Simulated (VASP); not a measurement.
NiO (space group Fm-3m): the band gap from VASP (plane waves, PAW) at several levels of theory. Gaps are without spin-orbit coupling. Each level names its cell: its own relaxed one, PBE's, or the starting one. A gap is the smallest over the k-mesh and a band path; hybrids may have named points in place of the path, and GW has the mesh alone. All three levels were run on the ferromagnetic state (2 μB per formula unit). NiO's ground state is antiferromagnetic, with a cell larger than the 2 atoms used here, so these are not the gaps of the ground state and shouldn't be set against measured ones. The run has a spin-polarised start. mBJ is a potential without an energy functional, so only the levels count.

| level | band gap (eV) |
|---|---|
| r2SCAN (own cell) | 0.74 |
| mBJ (TB09) (PBE cell) | 3.06 |
| HSE06 (PBE cell) | 3.07 |

The cell of the r2SCAN (own cell) run:

NiO is taken in the cubic space group Fm-3m (No. 225), the rock salt structure, Pearson symbol cF8. Lattice parameters: a = b = c = 4.1888 Å, α = β = γ = 90.00°. Ni on 4a is coordinated by 6 O at 2.094 Å (octahedral). O on 4b sees 6 Ni at 2.094 Å (octahedral). (Neighbours: up to the widest gap in distance over summed covalent radii, below 1.35, at either atom; cation-cation and far metal-metal contacts left out.)
(The calculation used a cell of 2 atoms; values per cell refer to that cell.)

Only levels that ran to the end are used. Left out are those held back, those with too coarse a band path, GW runs whose mesh misses a band edge, hybrids' fits of cells that aren't cubic and levels without matching references; a question may draw on a part of the rest.

The structure comes from a computed database's NiO entry (Fm-3m); how it stands against other phases isn't given here.
